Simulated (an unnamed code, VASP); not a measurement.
# Ga14N13 (Ga_N) in two plane-wave programs

One calculation is typed for both programs; each brings its own data sets. How far apart do they land? The cell is taken from a series of runs on this material, whose earlier steps may have relaxed, scaled, displaced or heated it; both programs get it as it stands.

Program: the unnamed code. Level of theory: plane waves, with VASP 6.6.1 beside it; r2SCAN. Results are calculated unless marked as measured.

## 1. Set-up

The cell holds 54 atoms: 28 Ga and 26 N. Its edges and angles: a = 9.542 Å, b = 9.542 Å, c = 9.542 Å, α = 60.0°, β = 60.0°, γ = 60.0°. It derives from GaN (GaN (F-43m)). Nearest the centre at fractional (0.417, 0.417, 0.417): Ga15 at 0.01 Å, Ga18 at 2.13 Å, Ga14 at 2.13 Å, Ga24 at 2.14 Å, Ga16 at 2.14 Å, N43 at 3.27 Å, N41 at 3.27 Å, N44 at 3.27 Å. The cell carries charge −2.

As a file:

```xyz
54
Lattice="0.0000 6.7473 6.7473 6.7473 0.0000 6.7473 6.7473 6.7473 0.0000" Properties=species:S:1:pos:R:3 pbc="T T T"
Ga    6.7470    0.0071    6.7453
Ga    8.9948    2.2546    6.7472
Ga   11.2413    4.5013    6.7454
Ga    2.2477    0.0095    2.2448
Ga    4.4936    2.2551    2.2454
Ga    6.7455    4.5030    2.2636
Ga    4.4937    0.0078    4.4917
Ga    6.7452    2.2732    4.4934
Ga    8.9742    4.5032    4.4935
Ga    6.7492    2.2548    8.9921
Ga    8.9954    4.5008    8.9929
Ga    4.4958    6.7528    2.2636
Ga    2.2481    2.2556    4.4912
Ga    4.3907    4.3980    4.3885
Ga    5.6239    5.6328    5.6213
Ga    6.8532    6.8607    4.3818
Ga    4.4952    2.2730    6.7433
Ga    6.8517    4.3928    6.8499
Ga    8.9739    6.7523    6.7424
Ga    6.7474    4.5012   11.2392
Ga    2.2657    6.7529    4.4935
Ga    4.4957    8.9817    4.4936
Ga    2.2654    4.5029    6.7438
Ga    4.3847    6.8603    6.8506
Ga    6.7445    8.9817    6.7428
Ga    4.4954    4.5031    8.9723
Ga    6.7445    6.7522    8.9719
Ga    8.9932    9.0011    8.9915
N     1.1250    1.1326    1.1229
N     3.3691    3.3767    1.1236
N     5.6204    5.6279    1.1201
N     3.3691    1.1334    3.3670
N     5.6262    3.3168    3.3072
N     7.9352    5.6219    3.3033
N     5.6205    1.1297    5.6187
N     7.9346    3.3132    5.6126
N    10.1188    5.6274    5.6181
N     1.1259    3.3767    3.3669
N     3.3095    5.6339    3.3074
N     5.6140    7.9425    3.3035
N     3.3095    3.3173    5.6245
N     7.9338    7.9418    5.6229
N     5.6142    3.3135    7.9321
N     7.9337    5.6321    7.9314
N    10.1200    7.8745    7.8649
N     1.1223    5.6279    5.6187
N     3.3060    7.9420    5.6121
N     5.6199   10.1263    5.6179
N     3.3062    5.6217    7.9321
N     5.6249    7.9410    7.9313
N     7.8671   10.1275    7.8650
N     5.6200    5.6273   10.1169
N     7.8670    7.8744   10.1182
N    10.1205   10.1280   10.1185
```

## 2. VASP: single point, r2SCAN

A single point takes one fixed geometry, so differences don't come from the geometry; what else differs is listed under the comparison.

Lines of VASP's logs that name or quote its potential files are left out.

INCAR

```
SYSTEM = Ga14N13
PREC = Accurate
ENCUT = 580
EDIFF = 1E-06
NELM = 120
ISMEAR = -1
SIGMA = 0.01
LREAL = Auto
ALGO = Normal
METAGGA = R2SCAN
LASPH = .TRUE.
NELECT = 496
NBANDS = 288
LORBIT = 11
LWAVE = .FALSE.
LCHARG = .FALSE.
ISIF = 2
ISYM = 0
GGA_COMPAT = .FALSE.
EFERMI = MIDGAP
LMIXTAU = .TRUE.
KPAR = 4
```

POSCAR

```
Ga14N13
1.0
    0.0000000000      6.7472908487      6.7472908487
    6.7472908487      0.0000000000      6.7472908487
    6.7472908487      6.7472908487      0.0000000000
Ga N
28 26
Direct
    0.0004000000      0.9993000000      0.0006500000
    0.0005200000      0.9994700000      0.3336300000
    0.0004000000      0.9993200000      0.6667300000
    0.0004900000      0.3322100000      0.0009200000
    0.0005200000      0.3322700000      0.3337100000
    0.0015700000      0.3339200000      0.6658100000
    0.0004300000      0.6652700000      0.0007300000
    0.0015800000      0.6643700000      0.3353200000
    0.0016700000      0.6643000000      0.6657400000
    0.3333000000      0.9994000000      0.0008800000
    0.3333500000      0.9994700000      0.3337100000
    0.3349900000      0.0004900000      0.6658200000
    0.3333700000      0.3322600000      0.0009200000
    0.3257400000      0.3246700000      0.3260700000
    0.4172200000      0.4159000000      0.4176100000
    0.3252700000      0.3241500000      0.6915400000
    0.3350300000      0.6643800000      0.0018500000
    0.3253900000      0.6898200000      0.3256500000
    0.3350100000      0.6642700000      0.6657300000
    0.6664200000      0.9993200000      0.0006900000
    0.6655000000      0.0004700000      0.3353300000
    0.6654300000      0.0005600000      0.6657300000
    0.6655500000      0.3339400000      0.0018100000
    0.6911100000      0.3242000000      0.3256400000
    0.6654500000      0.3338800000      0.6657100000
    0.6654600000      0.6643100000      0.0019400000
    0.6654300000      0.6642800000      0.3353000000
    0.6668900000      0.6657200000      0.6671400000
    0.0837700000      0.0826500000      0.0840900000
    0.0838300000      0.0826900000      0.4166300000
    0.0835600000      0.0824500000      0.7505400000
    0.0838400000      0.4151800000      0.0841400000
    0.0739400000      0.4162100000      0.4176400000
    0.0733700000      0.4162100000      0.7598400000
    0.0835800000      0.7491500000      0.0838500000
    0.0734500000      0.7583800000      0.4175900000
    0.0835000000      0.7491500000      0.7505300000
    0.4162900000      0.0827100000      0.0841600000
    0.4173300000      0.0728500000      0.4176500000
    0.4173500000      0.0722500000      0.7597900000
    0.4173800000      0.4162200000      0.0742700000
    0.4172700000      0.4160900000      0.7597600000
    0.4173100000      0.7582900000      0.0737800000
    0.4171900000      0.7583000000      0.4175300000
    0.4164200000      0.7492200000      0.7506400000
    0.7502500000      0.0824800000      0.0838500000
    0.7594200000      0.0723300000      0.4176400000
    0.7502500000      0.0823700000      0.7505400000
    0.7593900000      0.4162100000      0.0737900000
    0.7593700000      0.4161100000      0.4175500000
    0.7503400000      0.4153200000      0.7506400000
    0.7502400000      0.7491600000      0.0837700000
    0.7503400000      0.7492500000      0.4167000000
    0.7503700000      0.7492700000      0.7506700000
```

KPOINTS

```
Points of the shifted mesh
8
Reciprocal
 0.2500000000  0.2500000000  0.2500000000 1
 0.2500000000  0.2500000000  0.7500000000 1
 0.2500000000  0.7500000000  0.2500000000 1
 0.2500000000  0.7500000000  0.7500000000 1
 0.7500000000  0.2500000000  0.2500000000 1
 0.7500000000  0.2500000000  0.7500000000 1
 0.7500000000  0.7500000000  0.2500000000 1
 0.7500000000  0.7500000000  0.7500000000 1
```

Potentials, in the order of the species: Ga_d and N (PBE family, release 64).

On the command line:

```console
$ mpirun -np 8 vasp_std
```

Numbers of over 12 decimals in the logs are rounded to 6 here.

Log:

```text
[banner, memory and clock lines left out]
running    8 mpi-ranks, on    1 nodes
[...]
|                                                                             |
|           W    W    AA    RRRRR   N    N  II  N    N   GGGG   !!!           |
|           W    W   A  A   R    R  NN   N  II  NN   N  G    G  !!!           |
|           W    W  A    A  R    R  N N  N  II  N N  N  G       !!!           |
|           W WW W  AAAAAA  RRRRR   N  N N  II  N  N N  G  GGG   !            |
|           WW  WW  A    A  R   R   N   NN  II  N   NN  G    G                |
|           W    W  A    A  R    R  N    N  II  N    N   GGGG   !!!           |
|                                                                             |
|     For optimal performance we recommend to set                             |
|       NCORE = 2 up to number-of-cores-per-socket                            |
|     NCORE specifies how many cores store one orbital (NPAR=cpu/NCORE).      |
|     This setting can greatly improve the performance of VASP for DFT.       |
[...]
DAV:   5    -0.704733219880E+03   -0.48667E+02   -0.48151E+02  7704   0.490E+01BRMIX: very serious problems
 the old and the new charge density differ
 old charge density:   494.00000 new  496.00000
BRMIX: very serious problems
 the old and the new charge density differ
 old charge density:   494.00000 new  496.00000
BRMIX: very serious problems
 the old and the new charge density differ
 old charge density:   494.00000 new  496.00000
BRMIX: very serious problems
 the old and the new charge density differ
 old charge density:   494.00000 new  496.00000
    0.378E+01
DAV:   6    -0.604362266255E+03    0.10037E+03   -0.17631E+02  7264   0.614E+01    0.123E+01
DAV:   7    -0.567638507062E+03    0.36724E+02   -0.35957E+01  5296   0.206E+01    0.844E+00
DAV:   8    -0.596742998298E+03   -0.29104E+02   -0.20959E+01  5408   0.318E+01    0.454E+00
DAV:   9    -0.566119152006E+03    0.30624E+02   -0.87422E+00  5128   0.153E+01    0.202E+00
[...]
DAV:  21    -0.571045609313E+03   -0.87994E-05   -0.82345E-06  5080   0.169E-02    0.431E-03
DAV:  22    -0.571045620873E+03   -0.11560E-04   -0.48276E-06  4000   0.121E-02    0.167E-03
DAV:  23    -0.571045620101E+03    0.77233E-06   -0.10153E-06  2888   0.954E-03
   1 F= -.57104562E+03 E0= -.57104562E+03  d E =-.427452E-11
```

OUTCAR, selected parts (step 2):

```text
  Total       53.3685810     53.3726426     53.3676565     -0.3250341     -0.3267684     -0.2852467
  in kB      139.1803579    139.1909500    139.1779468     -0.8476591     -0.8521819     -0.7438972
  external PRESSURE =     139.1830849 kB  Pullay stress =       0.0000000 kB

 POSITION                                       TOTAL-FORCE (eV/Angst)
 -----------------------------------------------------------------------------------
      6.74695      0.00708      6.74527        -0.005749     -0.004976     -0.012388
      8.99481      2.25461      6.74722        -0.003107      0.001306      0.007516
     11.24132      4.50132      6.74540        -0.003515      0.011380     -0.012684
      2.24773      0.00951      2.24482        -0.004147      0.005372     -0.001502
      4.49356      2.25515      2.24543        -0.018061     -0.003866     -0.006235
      6.74547      4.50301      2.26365        -0.001363      0.011419      0.000017
      4.49370      0.00783      4.49167         0.008950     -0.016985      0.009054
      6.74520      2.27316      4.49336         0.002384     -0.009790      0.017886
      8.97417      4.50321      4.49349         0.018216      0.001214      0.010141
      6.74918      2.25481      8.99211         0.009827      0.004146      0.002773
      8.99535      4.50085      8.99292        -0.011032     -0.010643     -0.005229
      4.49579      6.75276      2.26358         0.003147     -0.001590     -0.006178
      2.24806      2.25555      4.49120        -0.011095     -0.003241     -0.010705
      4.39073      4.39795      4.38851         0.016519      0.025582      0.019793
[...]
-----------------------------------------------------------------------------------
    total drift:                                0.053348     -0.020663      0.068563

  FREE ENERGIE OF THE ION-ELECTRON SYSTEM (eV)
  ---------------------------------------------------
  free  energy   TOTEN  =      -571.0456201009 eV

  energy  without entropy=     -571.0456201009  energy(sigma->0) =     -571.04562010

[... 2 further parts left out ...]
```

The run ends at a pressure of 13.92 GPa, with forces up to 0.036 eV/Å.

## 3. The unnamed code: single point, r2SCAN

The unnamed code runs on its PAW soft_1 files.

The same cell, functional, mesh and smearing now go to the unnamed code.

input.yaml

```yaml
crystal:
  checkpoint: "../qm2.relax.run"
  host: checkpoint
total_charge: -2
basis:
  ecutwfc: 500
  xc_grid: 2
hamiltonian:
  xc: r2scan
  pseudopotentials: { kind: paw, paw: { folder: soft_1 } }
kpoints:
  mp_grid: { grid: [2, 2, 2], shift: [0.5, 0.5, 0.5] }
scf:
  occupations: { method: fermi_dirac, width: 0.01 }
  max_iter: 60
output:
  forces: true
  charged_corrections:
    epsilon: 6.0
    static_epsilon: 10.56
    defect_position: [0.416667, 0.416667, 0.416667]
  eigenvalues: true
  eigenstates: { localisation: true }
checkpoint:
  read: "../qm2.relax.run"
  write: "../qm2.semi.run"
  compress: false
  write_wavefunctions: false
  write_every: 100000
```

On the command line:

```console
$ dft run input.yaml --threads 32 --pin off --max-ram 84787MiB --backend cuda --events-out ev --progress --plain --runs-dir out --max-vram 78GiB
```

Log:

```text
crystal.checkpoint: the structure is that of <dir>, a `relax` run, at its step 6: its result, under r2scan at a charge of -2 e; 54 atoms read, 0 with a starting moment; crystal.structure_sha256 for this input is
Engine: dft, aarch64-unknown-linux-gnu
Pseudopotentials: kind: paw
Pseudopotential: Ga, paw, valence charge 13, recommended cutoff 500 eV (meta_gga), soft_1/Ga.paw
Pseudopotential: N, paw, valence charge 5, recommended cutoff 500 eV (meta_gga), soft_1/N.paw
Functional definition: r2SCAN
  parameter k0 = 0.174
  parameter k1 = 0.065
  parameter a1 = 4.9479
  exchange = r2scan_x(k0 = k0, k1 = k1, a1 = a1)
  correlation = r2scan_c
device memory: the entry about to start is reckoned to put 11.0 GiB on a device that reports 162.2 GiB free (of which the cap on the GPU budget leaves the run 78.0 GiB)
GPU FFT provider: cuFFT
GPU libraries: cuBLAS 13.8.1, cuFFT 12.4.0, cuSOLVER 12.3.2
GPU matrix products: emulated (plane waves: as basis.precision tells), large ones in fixed point in workspaces of 1.00 GiB
Crystal: 54 atoms, lattice volume = 614.353 Å³
Basis set: ecut = 500 eV, 15593 PW (Γ), exchange–correlation on 144×144×144 points (8 copies of the dense FFT grid, shifted against one another)
Bands: 302, of which v1, the nominal top of the filled ones, is band 248 counted from 1 (247 counted from 0)
Symmetry: 1 space group operations
Space group: P1 (ITA 1), of the structure as read, at distance tolerance 8.5e-5 Å
k-points: 4 of 8 (time reversal used)
Non-local potential: Ga, projectors of the file, l = 0: 2, l = 1: 2, l = 2: 3, l = 3: 1
Non-local potential: N, projectors of the file, l = 0: 2, l = 1: 2, l = 2: 1
PAW form: soft (Blöchl's): semilocal exchange-correlation on the pseudo side does not see the compensation charge
PAW frozen core: Ga, regenerated for the run's functional (the file was generated under x = pbe(κ = 0.804, μ = 0.219515), c = pbe(β = 0.066725))
PAW frozen core: N, regenerated for the run's functional (the file was generated under x = pbe(κ = 0.804, μ = 0.219515), c = pbe(β = 0.066725))
PAW one-centre angular grid: Ga, 590 points (default); XC on 160 Gauss nodes
PAW one-centre angular grid: N, 302 points (default); XC on 160 Gauss nodes
Initial density: read from a saved state, or passed on in memory by an earlier SCF of this step, an earlier step, the calling program or the single point that the run made first
Stability of the state it starts from, as read at its close in the unpolarized treatment: not read negative (Ritz values of 1 − χ₀K, real part plus size of imaginary part, from 1.1 to 1.2, by its mixing steps under no symmetry)
Initial wavefunctions: those read from a saved state, or passed on in memory by an earlier step or the calling program
GPU buffer pool allocated for 373248 grid points (all kernels)
GPU transforms: local potential and band sums: pruned to the plane-wave sphere, on 72×72×72
Functional: x = r2scan, c = r2scan; τ floored in thin density (d = 2e-4 eV/Å³)
iter 1 solved again at ethr=1.00e-12 eV; its pass at ethr=3.10e-3 eV (dr2=4.12e-9 eV) is discarded
SCF iter   1: F=—  HF=-116136.278979 eV  |Δ(HF+E_count)|=         —  Δρ=7.87e-7  dr2=3.40e-9  dr2_τ=7.71e-11  Hψ=4363
preconditioner: auto → Resta (q_TF=auto, 2.633 Å⁻¹)  ε∞=4.6  [insulator: Δε(μ)=0.527 eV  Ē_g=17.531 eV  σ=0.010 eV  W_gap=1.00  n_scr=168 (ndim 8)  ℏωp=33.4 eV  f_vac=0.001  D(μ)=0.00/eV (n_scr^D=0)  ε∞_Penn≈4.6]
SCF iter   2: F=-116136.278979 eV  HF=-116136.278979 eV  |Δ(HF+E_count)|=   1.82e-9  Δρ=5.10e-7  dr2=1.57e-9  dr2_τ=2.62e-11  Hψ=2216
SCF 1 converged in 2 iterations: F = -116136.278979 eV  dr2 = 1.57e-9
  greatest PAW one-centre occupation: 0.994 electrons in one spin orbital (limit 2), on the Ga atom at site 6 (counted from 0), in its partial waves of l = 2
SCF converged after 2 iterations
Free energy (F): -116136.278979 eV
Harris-Foulkes:  -116136.278979 eV  (|F-HF|=6.55e-10)
Internal energy: -116136.278979 eV  (E = F + TS)
E sigma→0 (E₀):  -116136.278979 eV
Fermi energy:    12.293151 eV
--- Per-component energies (eV) ---
  E_band       = -314.801985
  E_kinetic    = 6537.772312
  E_local      = -39077.053013  (includes V_loc(G=0)·N_el)
  E_nonlocal   = -1565.025915
  E_hartree    = 24980.404240
  E_xc         = -3163.184207
  E_vxc        = -3807.318770  (∫ρ·V_xc dr)
  E_paw        = -59675.716238  (= ΣΔE_a)
  E_vpaw       = -12571.751791  (= ΣTr[D̂ρ^β])
  E_aug_tail   = 0.000655  (compensation charges beyond the density's cutoff)
  E_vtau       = 207.766307  (kinetic-family band-sum trace: ∫τ·v_τ [+ j·A + Jᵃ·Aᵃ] dr)
  E_ewald      = -44154.422299
  E_core_change = -19.054514  (= ΣΔE_core)
  E_smearing   = -0.000000  (= −TS)
  E_closure    = 0.000000  (closes the sum)
  E_deformation_potential = -36.800031  (in the stress; not in F)
  Σ components = -116136.278979   (vs F -116136.278979, Δ=0.00e0)
--- Forces (eV/Å), atoms counted from 1 ---
  atom   1  Ga    -0.00160136    -0.00137839    -0.00889981
  atom   2  N      0.00175746    -0.00443906     0.00160276
  atom   3  Ga    -0.00380138     0.00386579    -0.00641286
  atom   4  N      0.00388285    -0.00866865     0.00514019
  atom   5  Ga    -0.00173614     0.00533408    -0.01315241
  atom   6  N      0.00493236    -0.00100205     0.01262962
  [... 48 more lines of this table ...]
  max |Σ_I F_I| component: 2.69e-3 eV/Å
--- Charged-cell corrections in eV (Makov–Payne, q = -2.000 e, ε = 6.000 of the electrons, 10.560 with the ions) ---
  F (periodic)     = -116136.278979  (uncorrected; the corrections below are reported, never added to it)
  E_corr1          = +1.630788  (monopole, q²α_M/2εL)
  F Makov-Payne    = n/a  (the rows are of the electrons' constant alone; dft place-levels tells what screens the charge)
  no potential alignment in this run, which stands beside a crystal: run the host's input off dft write-host-input, and read the two finished runs by dft place-levels (neither reads a slab, a wire or a sheet, whose cell leaves a vacuum)
--- Band table (eV) ---
  k-point 0: bands = ["-7.1943", "-6.7183", "-6.5339", "-6.5330", "-6.5139", "-6.4112", "-6.4110", "-6.4058", "-6.3585", "-6.3579", "-6.3459", "-6.2661", "-6.2254", "-6.2242", "-6.1956", "-6.1736", "-
  k-point 1: bands = ["-7.0225", "-6.8418", "-6.6954", "-6.6008", "-6.5311", "-6.4167", "-6.3791", "-6.3535", "-6.3150", "-6.3042", "-6.3028", "-6.2614", "-6.2446", "-6.2332", "-6.1971", "-6.1865", "-
  k-point 2: bands = ["-7.0225", "-6.8417", "-6.6958", "-6.6006", "-6.5310", "-6.4165", "-6.3792", "-6.3537", "-6.3152", "-6.3035", "-6.3027", "-6.2614", "-6.2445", "-6.2338", "-6.1964", "-6.1868", "-
  k-point 3: bands = ["-7.0226", "-6.8414", "-6.6955", "-6.6010", "-6.5314", "-6.4160", "-6.3790", "-6.3542", "-6.3147", "-6.3044", "-6.3022", "-6.2615", "-6.2446", "-6.2334", "-6.1974", "-6.1863", "-
```

Run time: 3.1 s. Hardware: 1 × NVIDIA GB200 (shared by up to 2 runs) with 32 threads of Arm Neoverse V2, shared host; peak memory 1.6 GiB.

## 4. Comparison

Known differences besides the potentials themselves: VASP keeps PBE cores, the unnamed code makes them for the functional; the cutoff is 500 eV in the unnamed code and 580 eV in VASP (PREC = Accurate, projectors in real space). Total energies have different zeros and are not compared.

Both answers:

| quantity | unnamed code | VASP | difference |
| --- | --- | --- | --- |
| gap on the k mesh (eV) | 0.527 | 0.504 | +0.023 |

The largest component of a force difference here is 29 meV/Å. A gap on the mesh is an upper bound, since the band edges may lie between its points. The cell carries a charge of -2 e against a uniform background, so its pressure also hangs on how the neutralising background is counted, and in a defect's cell a gap may be the spacing between its levels.

## 5. Outcome

- difference in gap on the k mesh (single point, r2SCAN): 0.023 eV
- r.m.s. force difference (single point, r2SCAN): 9.3 meV/Å

The r.m.s. force difference is 9.3 meV/Å (single point, r2SCAN), within the 12 meV/Å picked in this series as the mark of a large difference. How closely two codes agree says nothing of how well the functional describes the real material.

[Lines on the potential files, build, host, timing and source positions are cut from VASP's logs without a mark.]

[Logs are printed without paths, hosts, clocks, repeated set-up lines and the standing remarks that a program may print on its own settings, such as how far it seeks lower states.]

[Hosts, paths, dates, database ids (printed as entryN), source tags and the programs' standing remarks are cut or masked in the printed files.]

[VASP runs that did not converge can be left out without a line of their own.]
